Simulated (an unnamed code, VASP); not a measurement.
**Pt2SeS in two plane-wave programs**

Aim: how closely do two programs agree when they are given the same cell, functional and k mesh? The cell is generated by rule, not measured, and may not be a known phase. The cell is taken from a series of runs on this material, whose earlier steps may have relaxed, scaled, displaced or heated it; both programs get it as it stands.

Calculated with the unnamed code; plane waves, with VASP 6.6.1 beside it; LDA.

The structure was built from a prototype and need not be the compound's stable phase.

## Step 1: The starting structure

Symmetry: P-4m2, No. 115, tetragonal system. Conventional cell: a = 3.527 Å, b = 3.527 Å, c = 6.214 Å, α = 90.00°, β = 90.00°, γ = 90.00°. Pt has 2 S at 2.31 Å and 2 Se at 2.40 Å nearest. S has 4 Pt at 2.31 Å nearest. Nearest to Se lie 4 Pt at 2.40 Å. Farther neighbours and most contacts between anions are not listed.

Structure file:

```xyz
8
Lattice="-3.5271 -3.5271 0.0000 -3.5271 3.5271 0.0000 0.0000 0.0000 -6.2145" Properties=species:S:1:pos:R:3 pbc="T T T"
Pt   -3.5271   -1.7636   -6.1465
Pt   -3.5271    1.7636   -6.1465
Pt   -1.7636    0.0000   -3.1752
Pt   -5.2907    0.0000   -3.1752
S    -3.5271    0.0000   -4.6608
S     0.0000    0.0000   -4.6608
Se    0.0000    0.0000   -1.5536
Se   -3.5271    0.0000   -1.5536
```

## Step 2: VASP: single point, LDA, pair 1

A single point takes one fixed geometry, so differences don't come from the geometry; what else differs is listed under the comparison.

Lines of VASP's logs that name or quote its potential files are left out.

File INCAR:

```
SYSTEM = Pt2SeS
PREC = Accurate
ENCUT = 500
EDIFF = 1E-06
NELM = 120
ISMEAR = 0
SIGMA = 0.02
LREAL = .FALSE.
ALGO = Normal
GGA = PW92
NBANDS = 40
LASPH = .TRUE.
LORBIT = 11
LWAVE = .FALSE.
LCHARG = .FALSE.
ISIF = 2
GGA_COMPAT = .FALSE.
EFERMI = MIDGAP
KPAR = 2
```

File POSCAR:

```
Pt2SeS
1.0
   -3.5271250410     -3.5271250410      0.0000000000
   -3.5271250410      3.5271250410      0.0000000000
    0.0000000000      0.0000000000     -6.2144618652
Pt S Se
4 2 2
Direct
    0.7500000000      0.2500000000      0.9890672761
    0.2500000000      0.7500000000      0.9890672761
    0.2500000000      0.2500000000      0.5109327239
    0.7500000000      0.7500000000      0.5109327239
    0.5000000000      0.5000000000      0.7500000000
    0.0000000000      0.0000000000      0.7500000000
    0.0000000000      0.0000000000      0.2500000000
    0.5000000000      0.5000000000      0.2500000000
```

File KPOINTS:

```
Automatic mesh
0
Gamma
6 6 6
0 0 0
```

The projector-augmented-wave data sets are Pt, S and Se (LDA family, release 64).

Started as:

```sh
$ mpirun -np 2 vasp_std
```

Numbers of over 12 decimals in the logs are rounded to 6 here.

The log of the run:

```text
[banner, memory and clock lines left out]
running    2 mpi-ranks, on    1 nodes
 distrk:  each k-point on    1 cores,    2 groups
 distr:  one band on    1 cores,    1 groups

 POSCAR found type information on POSCAR PtS Se
 POSCAR found :  3 types and       8 ions
|                                                                             |
|               ----> ADVICE to this user running VASP <----                  |
|                                                                             |
|     You enforced a specific xc type in the INCAR file but a different       |
|     [... a line on the potential file left out ...]
|     I HOPE YOU KNOW WHAT YOU ARE DOING!                                     |
|                                                                             |

 LDA part: xc-table for (Slater(with rela. corr.)+PW92), standard interpolation
 POSCAR, INCAR and KPOINTS ok, starting setup
 FFT: planning ... GRIDC
 FFT: planning ... GRID_SOFT
 FFT: planning ... GRID
 WAVECAR not read
 entering main loop
       N       E                     dE             d eps       ncg     rms          rms(c)
DAV:   1     0.375360702914E+03    0.37536E+03   -0.29701E+04  3200   0.142E+03
DAV:   2    -0.284916028881E+02   -0.40385E+03   -0.38187E+03  3688   0.284E+02
DAV:   3    -0.518776089827E+02   -0.23386E+02   -0.22739E+02  3904   0.655E+01
DAV:   4    -0.523621331223E+02   -0.48452E+00   -0.48330E+00  3712   0.103E+01
DAV:   5    -0.523747487318E+02   -0.12616E-01   -0.12611E-01  3904   0.157E+00    0.268E+01
DAV:   6    -0.506717611613E+02    0.17030E+01   -0.59859E+00  3560   0.150E+01    0.137E+01
DAV:   7    -0.504506513028E+02    0.22111E+00   -0.59662E-01  3720   0.477E+00    0.624E+00
DAV:   8    -0.503993287195E+02    0.51323E-01   -0.11337E-01  3952   0.185E+00    0.628E-01
DAV:   9    -0.503974281766E+02    0.19005E-02   -0.91951E-03  3680   0.531E-01    0.339E-01
DAV:  10    -0.503973734889E+02    0.54688E-04   -0.19449E-03  3888   0.205E-01    0.816E-02
DAV:  11    -0.503973543358E+02    0.19153E-04   -0.71197E-05  3712   0.416E-02    0.391E-02
DAV:  12    -0.503973446378E+02    0.96980E-05   -0.52923E-05  3680   0.326E-02    0.210E-02
DAV:  13    -0.503973445245E+02    0.11329E-06   -0.46345E-06  3560   0.978E-03
   1 F= -.50397345E+02 E0= -.50397345E+02  d E =-.118197E-14
```

From OUTCAR (step 2):

```text
ion  position               nearest neighbor table
   1  0.750  0.250  0.989-   5 2.31   6 2.31   7 2.40   8 2.40
   2  0.250  0.750  0.989-   5 2.31   6 2.31   7 2.40   8 2.40
   3  0.250  0.250  0.511-   5 2.31   6 2.31   7 2.40   8 2.40
   4  0.750  0.750  0.511-   5 2.31   6 2.31   7 2.40   8 2.40
   5  0.500  0.500  0.750-   1 2.31   2 2.31   3 2.31   4 2.31
   6  0.000  0.000  0.750-   1 2.31   2 2.31   3 2.31   4 2.31
   7  0.000  0.000  0.250-   1 2.40   2 2.40   3 2.40   4 2.40
   8  0.500  0.500  0.250-   1 2.40   2 2.40   3 2.40   4 2.40

  LATTYP: Found a simple tetragonal cell.
 ALAT       =     4.9881080692
 C/A-ratio  =     1.2458554985

 Subroutine GETGRP returns: Found  8 space group operations
 (whereof  4 operations were pure point group operations)

The static configuration has the point symmetry C_2v.
 The point group associated with its full space group is D_2d.

 Found     40 irreducible k-points:

   k-points           NKPTS =     40   k-points in BZ     NKDIM =     40   number of bands    NBANDS=     40

   dimension x,y,z NGX =    36 NGY =   36 NGZ =   48
   dimension x,y,z NGXF=    72 NGYF=   72 NGZF=   96

   ENCUT  =  500.0 eV  36.75 Ry    6.06 a.u.   9.09  9.09 11.33*2*pi/ulx,y,z

   NELECT =      64.0000    total number of electrons

 k-points in reciprocal lattice and weights: Automatic mesh
   0.00000000  0.00000000  0.00000000       0.005
   0.16666667  0.00000000  0.00000000       0.019
   0.33333333  0.00000000  0.00000000       0.019
   0.50000000  0.00000000  0.00000000       0.009
   0.16666667  0.16666667  0.00000000       0.019
   0.33333333  0.16666667  0.00000000       0.037
   0.50000000  0.16666667  0.00000000       0.019
   0.33333333  0.33333333  0.00000000       0.019
   0.50000000  0.33333333  0.00000000       0.019
[...]
0.50000000  0.33333333  0.50000000       0.019
   0.50000000  0.50000000  0.50000000       0.005

 average (electrostatic) potential at core
       1 -67.4724       2 -67.4724       3 -67.4724       4 -67.4724       5 -86.6311
       6 -86.6311       7 -58.8088       8 -58.8088

 E-fermi :   6.3704

 k-point     1 :       0.0000    0.0000    0.0000
  band No.  band energies     occupation
    ...
     28       4.3974      2.00000
     29       4.4641      2.00000
     30       5.2873      2.00000
     31       6.2692      2.00000
     32       6.2692      2.00000
     33       6.4716      0.00000
     34       7.5292      0.00000
     35       9.7477      0.00000
     36       9.9441      0.00000
     37       9.9441      0.00000
    ...

 k-point     2 :       0.1667    0.0000    0.0000
  band No.  band energies     occupation
    ...
     28       4.5283      2.00000
     29       4.8447      2.00000
     30       5.4693      2.00000
     31       5.6320      2.00000
     32       6.0764      2.00000
     33       6.6548      0.00000
     34       8.4666      0.00000
     35       9.4859      0.00000
     36       9.5333      0.00000
     37      10.1312      0.00000
    ...

 k-point     3 :       0.3333    0.0000    0.0000
  band No.  band energies     occupation
    ...
     28       4.8590      2.00000
     29       5.0437      2.00000
     30       5.2682      2.00000
     31       5.6431      2.00000
     32       5.7395      2.00000
     33       7.1921      0.00000
     34       8.7503      0.00000
     35       9.0373      0.00000
     36       9.7337      0.00000
     37      10.0514      0.00000
    ...

  Total        0.1637173      0.1637173      0.3358608      0.0000000      0.0000000      0.0000000
  in kB        1.6964062      1.6964062      3.4801236      0.0000000      0.0000000      0.0000000
  external PRESSURE =       2.2909786 kB  Pullay stress =       0.0000000 kB

  energy-cutoff  :      500.00
  volume of cell :      154.62
      direct lattice vectors                 reciprocal lattice vectors
    -3.527125041 -3.527125041  0.000000000    -0.141758513 -0.141758513  0.000000000
    -3.527125041  3.527125041  0.000000000    -0.141758513  0.141758513  0.000000000
     0.000000000  0.000000000 -6.214461865     0.000000000  0.000000000 -0.160914979

 POSITION                                       TOTAL-FORCE (eV/Angst)
 -----------------------------------------------------------------------------------
     -3.52713     -1.76356     -6.14652        -0.000000      0.000000      0.011055
     -3.52713      1.76356     -6.14652        -0.000000     -0.000000      0.011055
     -1.76356      0.00000     -3.17517        -0.000000     -0.000000     -0.011055
     -5.29069      0.00000     -3.17517         0.000000      0.000000     -0.011055
     -3.52713      0.00000     -4.66085        -0.000000     -0.000000      0.000000
      0.00000      0.00000     -4.66085        -0.000000     -0.000000      0.000000
      0.00000      0.00000     -1.55362        -0.000000      0.000000      0.000000
     -3.52713      0.00000     -1.55362        -0.000000      0.000000      0.000000
 -----------------------------------------------------------------------------------
    total drift:                                0.000000     -0.000000      0.000000

  FREE ENERGIE OF THE ION-ELECTRON SYSTEM (eV)
  ---------------------------------------------------
  free  energy   TOTEN  =       -50.3973445245 eV

  energy  without entropy=      -50.3973445245  energy(sigma->0) =      -50.39734452

 total charge
# of ion       s       p       d       tot
------------------------------------------
    1        0.716   0.590   8.181   9.486
    2        0.716   0.590   8.181   9.486
    3        0.716   0.590   8.181   9.486
    4        0.716   0.590   8.181   9.486
    5        1.314   2.338   0.000   3.652
    6        1.314   2.338   0.000   3.652
    7        1.439   2.360   0.125   3.923
    8        1.439   2.360   0.125   3.923
--------------------------------------------------
tot          8.368  11.754  32.973  53.096

[... 3 further parts left out ...]
```

The run ends at a pressure of 0.23 GPa, with forces up to 0.011 eV/Å.

## Step 3: unnamed code: single point, LDA, pair 1

The unnamed code runs on its default PAW (the set named soft_2) files.

The same cell, functional (in two slightly different forms), mesh and smearing now go to the unnamed code, which takes its cutoff from its data sets.

File input.yaml:

```yaml
crystal:
  lattice:
    - [-3.527125041, -3.527125041, 0.0]
    - [-3.527125041, 3.527125041, 0.0]
    - [0.0, 0.0, -6.2144618652]
  atoms:
    - { symbol: Pt, position: [0.75, 0.25, 0.9890672761] }
    - { symbol: Pt, position: [0.25, 0.75, 0.9890672761] }
    - { symbol: Pt, position: [0.25, 0.25, 0.5109327239] }
    - { symbol: Pt, position: [0.75, 0.75, 0.5109327239] }
    - { symbol: S, position: [0.5, 0.5, 0.75] }
    - { symbol: S, position: [1.0, 1.0, 0.75] }
    - { symbol: Se, position: [1.0, 0.0, 0.25] }
    - { symbol: Se, position: [0.5, 0.5, 0.25] }
kpoints:
  mp_grid: { grid: [6, 6, 6] }
hamiltonian:
  xc: lda
scf:
  occupations: { method: gaussian, width: 0.02 }
output:
  forces: true
  stress: true
  eigenvalues: true
```

Started as:

```sh
$ dft run input.yaml --threads 8 --pin off --max-ram 14336MiB --backend cpu --events-out ev --progress --plain --runs-dir out
```

The log of the run:

```text
Engine: dft, x86_64-unknown-linux-gnu
Pseudopotentials: kind: paw
Pseudopotential: Pt, paw, valence charge 18, recommended cutoff 420 eV (normal), Pt.paw
Pseudopotential: S, paw, valence charge 6, recommended cutoff 420 eV (normal), S.paw
Pseudopotential: Se, paw, valence charge 16, recommended cutoff 420 eV (normal), Se.paw
Functional definition: SPW92
  exchange = slater_x
  correlation = pw_c
Crystal: 8 atoms, lattice volume = 154.623 Å³
Basis set: ecut = 420 eV, 3065 PW (Γ)
Bands: 70, of which v1, the nominal top of the filled ones, is band 58 counted from 1 (57 counted from 0)
Symmetry: 16 space group operations
Space group: P-4m2 (ITA 115), of the structure as read, at distance tolerance 5.4e-5 Å
k-points: 40 of 216 (time reversal used)
Non-local potential: Pt, projectors of the file, l = 0: 3, l = 1: 2, l = 2: 2, l = 3: 1
Non-local potential: S, projectors of the file, l = 0: 2, l = 1: 2, l = 2: 2
Non-local potential: Se, projectors of the file, l = 0: 2, l = 1: 2, l = 2: 3, l = 3: 1
PAW form: soft (Blöchl's): semilocal exchange-correlation on the pseudo side does not see the compensation charge
PAW frozen core: Pt, regenerated for the run's functional, and the local potential with it (the file was generated under x = pbe(κ = 0.804, μ = 0.219515), c = pbe(β = 0.066725))
PAW frozen core: S, regenerated for the run's functional, and the local potential with it (the file was generated under x = pbe(κ = 0.804, μ = 0.219515), c = pbe(β = 0.066725))
PAW frozen core: Se, regenerated for the run's functional, and the local potential with it (the file was generated under x = pbe(κ = 0.804, μ = 0.219515), c = pbe(β = 0.066725))
PAW one-centre angular grid: Pt, 590 points (default); XC on 64 Gauss nodes
PAW one-centre angular grid: S, 110 points (default); XC on 64 Gauss nodes
PAW one-centre angular grid: Se, 590 points (default); XC on 64 Gauss nodes
Initial density: superposition of atomic densities (neutral atoms: chi_scale 0, normalization atom), corrected by the library's trained network
Initial wavefunctions: pseudopotential atomic-orbital guess
Functional: x = slater, c = lda
SCF iter   1: F=—  HF=-61488.303650 eV  |F-HF|=—  |Δ(HF+E_count)|=         —  Δρ=7.45e-3  dr2=9.50e-2  ethr=1.77e-3  ⟨swp⟩=6.0  Hψ=10381  notcnv=0  defer=5
preconditioner: auto → Resta (q_TF=auto, 2.601 Å⁻¹)  ε∞=7.6  [insulator: Δε(μ)=0.274 eV  Ē_g=9.333 eV  σ=0.020 eV  W_gap=1.00  n_scr=40 (ndim 8)  ℏωp=23.9 eV  f_vac=0.032  D(μ)=0.00/eV (n_scr^D=0)  ε∞_Penn≈7.6]
SCF iter   2: F=—  HF=-61488.286370 eV  |F-HF|=—  |Δ(HF+E_count)|=   1.73e-2  Δρ=3.49e-3  dr2=1.46e-2  ethr=8.19e-5  ⟨swp⟩=2.6  Hψ=4276  notcnv=0  defer=253
SCF iter   3: F=—  HF=-61488.282998 eV  |F-HF|=—  |Δ(HF+E_count)|=   3.37e-3  Δρ=1.11e-3  dr2=1.96e-3  ethr=1.26e-5  ⟨swp⟩=2.3  Hψ=3749  notcnv=0  defer=133
automatic band count: iteration 3 solves 67 bands in place of 70: the levels show a gap, and the empty bands left out lie too high to hold charge; the band table lists the bands solved (type scf.n_extra_bands for more)
SCF iter   4: F=—  HF=-61488.282603 eV  |F-HF|=—  |Δ(HF+E_count)|=   3.95e-4  Δρ=3.34e-4  dr2=3.04e-4  ethr=1.69e-6  ⟨swp⟩=2.1  Hψ=4032  notcnv=0  defer=133
SCF iter   5: F=—  HF=-61488.282552 eV  |F-HF|=—  |Δ(HF+E_count)|=   5.09e-5  Δρ=1.26e-4  dr2=2.61e-5  ethr=2.62e-7  ⟨swp⟩=2.0  Hψ=4227  notcnv=0  defer=133
SCF iter   6: F=—  HF=-61488.282526 eV  |F-HF|=—  |Δ(HF+E_count)|=   2.61e-5  Δρ=4.10e-5  dr2=3.22e-6  ethr=2.25e-8  ⟨swp⟩=2.0  Hψ=4227  notcnv=0  defer=133
SCF iter   7: F=—  HF=-61488.282525 eV  |F-HF|=—  |Δ(HF+E_count)|=   6.58e-7  Δρ=1.28e-5  dr2=1.70e-7  ethr=2.78e-9  ⟨swp⟩=2.0  Hψ=4226  notcnv=0  defer=133
SCF iter   8: F=-61488.282525 eV  HF=-61488.282525 eV  |F-HF|=8.15e-10  |Δ(HF+E_count)|=   2.49e-8  Δρ=1.89e-6  dr2=5.73e-9  ethr=8.62e-11  ⟨swp⟩=8.2  Hψ=9359  notcnv=0
SCF 1 converged in 8 iterations: F = -61488.282525 eV  dr2 = 5.73e-9
  greatest PAW one-centre occupation: 1.000 electrons in one spin orbital (limit 2), on the Se atom at site 7 (counted from 0), in its partial waves of l = 2
SCF converged after 8 iterations
Free energy (F): -61488.282525 eV
Harris-Foulkes:  -61488.282525 eV  (|F-HF|=8.15e-10)
Internal energy: -61488.282525 eV  (E = F + TS)
E sigma→0 (E₀):  -61488.282525 eV
Fermi energy:    12.692454 eV
--- Per-component energies (eV) ---
  E_band       = -1851.626394
  E_kinetic    = 3020.072139
  E_local      = -14238.629276  (includes V_loc(G=0)·N_el)
  E_nonlocal   = -288.503947
  E_hartree    = 6008.068909
  E_xc         = -1444.282391
  E_vxc        = -1587.587861  (∫ρ·V_xc dr)
  E_paw        = -41507.481952  (= ΣΔE_a)
  E_vpaw       = -773.112947  (= ΣTr[D̂ρ^β])
  E_aug_tail   = -0.000550  (compensation charges beyond the density's cutoff)
  E_ewald      = -13044.122055
  E_core_change = 6.596597  (= ΣΔE_core)
  E_smearing   = -0.000000  (= −TS)
  E_closure    = 0.000000  (closes the sum)
  Σ components = -61488.282525   (vs F -61488.282525, Δ=0.00e0)
--- Forces (eV/Å), atoms counted from 1 ---
  atom   1  Pt     0.00000000    -0.00000000    -0.00034239
  atom   2  Pt     0.00000000    -0.00000000    -0.00034239
  atom   3  Pt     0.00000000     0.00000000     0.00034239
  atom   4  Pt     0.00000000    -0.00000000     0.00034239
  atom   5  S     -0.00000000    -0.00000000     0.00000000
  atom   6  S     -0.00000000    -0.00000000     0.00000000
  atom   7  Se     0.00000000    -0.00000000     0.00000000
  atom   8  Se     0.00000000     0.00000000     0.00000000
  max |Σ_I F_I| component: 1.14e-16 eV/Å
--- Stress (GPa, compression-positive) ---
       -0.027027      -0.000000      -0.000000
       -0.000000      -0.027027       0.000000
       -0.000000       0.000000       0.001293
  P = ⅓ Tr σ = -0.0176 GPa (-0.176 kbar)
--- Band table (eV; the first three rows and the last of 40) ---
  k-point 0: bands = [... 54 lower, 10.7771, 11.6234, 12.5558, 12.5558, 12.8281, 13.8286, 16.0254, 16.2786, ... 5 higher]
  k-point 1: bands = [... 54 lower, 11.1254, 11.3377, 12.5310, 12.5310, 12.9785, 14.1096, 15.7919, 15.7919, ... 5 higher]
  k-point 2: bands = [... 54 lower, 11.9561, 11.9561, 12.4487, 12.4487, 13.3972, 14.8130, 14.8539, 14.8539, ... 5 higher]
  k-point 39: bands = [... 54 lower, 11.0241, 11.0241, 12.0330, 12.0330, 14.5755, 14.5755, 16.3108, 16.3108, ... 5 higher]
```

The job ended after 3.3 s (8 threads of Intel Xeon Platinum 8488C (Sapphire Rapids), shared host; peak memory 0.9 GiB).

The column dr2 measures how far the density is from self-consistency, as an energy; F and HF (Harris–Foulkes) agree once it is small.

The run ends at a pressure of -0.02 GPa, with forces up to 3.4e-4 eV/Å.

## Step 4: Side by side

Known differences besides the potentials themselves: the data sets hold 116 valence electrons in the unnamed code (on its default PAW (the set named soft_2) files) and 64 in VASP; the cutoff is 420 eV in the unnamed code and 500 eV in VASP; VASP's log shows a relativistic correction to its local exchange, the unnamed code's none. Total energies have different zeros and are not compared.

Both answers:

```tsv
quantity	unnamed code	VASP	difference
pressure (GPa)	-0.02	0.23	-0.25
gap on the k mesh (eV)	0.272	0.202	+0.070
```

The largest component of a force difference here is 11 meV/Å. A gap on the mesh is an upper bound, since the band edges may lie between its points; neither run holds spin-orbit coupling, which can move the band edges of a compound of Pt.

## Step 5: unnamed code: single point, LDA, pair 2

With cell and atoms fixed, the geometry can't cause a difference; cores, projectors, grids and the points listed under the comparison can.

The cell is taken from a series of runs on this material, whose earlier steps may have relaxed, scaled, displaced or heated it; both programs get it as it stands.

input.yaml, the sections that differ from step 3:

```yaml
crystal:
  lattice:
    - [-3.527125041, -3.527125041, 0.0]
    - [-3.527125041, 3.527125041, 0.0]
    - [0.0, 0.0, -6.2144618652]
  atoms:
    - { symbol: Pt, position: [0.7556703405, 0.2556703405, 0.9890672761] }
    - { symbol: Pt, position: [0.2443296595, 0.7443296595, 0.9890672761] }
    - { symbol: Pt, position: [0.2556703405, 0.2443296595, 0.5109327239] }
    - { symbol: Pt, position: [0.7443296595, 0.7556703405, 0.5109327239] }
    - { symbol: S, position: [0.5, 0.5, 0.75] }
    - { symbol: S, position: [1.0, 1.0, 0.75] }
    - { symbol: Se, position: [1.0, 0.0, 0.25] }
    - { symbol: Se, position: [0.5, 0.5, 0.25] }
# kpoints, hamiltonian, scf, output: as in step 3
```

The log of the run:

```text
[...]
Crystal: 8 atoms, lattice volume = 154.623 Å³
Basis set: ecut = 420 eV, 3065 PW (Γ)
Bands: 70, of which v1, the nominal top of the filled ones, is band 58 counted from 1 (57 counted from 0)
Symmetry: 8 space group operations
[...]
k-points: 40 of 216 (time reversal used)
[...]
k-point 0: bands = [... 54 lower, 10.7803, 11.6261, 12.5647, 12.5647, 12.8247, 13.8278, 16.0147, 16.2750, ... 5 higher]
  k-point 1: bands = [... 54 lower, 11.1259, 11.3393, 12.5397, 12.5397, 12.9756, 14.1083, 15.7905, 15.7905, ... 5 higher]
  k-point 2: bands = [... 54 lower, 11.9489, 11.9489, 12.4574, 12.4574, 13.3952, 14.8102, 14.8583, 14.8583, ... 5 higher]
  k-point 39: bands = [... 54 lower, 11.0273, 11.0273, 12.0335, 12.0335, 14.5702, 14.5702, 16.3069, 16.3069, ... 5 higher]
[key lines of the parts left out:]
SCF converged after 8 iterations
Free energy (F): -61488.283990 eV
Fermi energy:    12.695232 eV
P = ⅓ Tr σ = -0.0657 GPa (-0.657 kbar)
```

Run time: 3.3 s. Hardware: 8 threads of Intel Xeon Platinum 8488C (Sapphire Rapids), shared host; peak memory 0.91 GiB.

The run ends at a pressure of -0.07 GPa, with forces up to 0.018 eV/Å.

(Continued in part 2 of 2.)

[Lines on the potential files, build, host, timing and source positions are cut from VASP's logs without a mark.]

[Logs are printed without paths, hosts, clocks, repeated set-up lines and the standing remarks that a program may print on its own settings, such as how far it seeks lower states.]

[Hosts, paths, dates, database ids (printed as entryN), source tags and the programs' standing remarks are cut or masked in the printed files.]

[VASP runs that did not converge can be left out without a line of their own.]
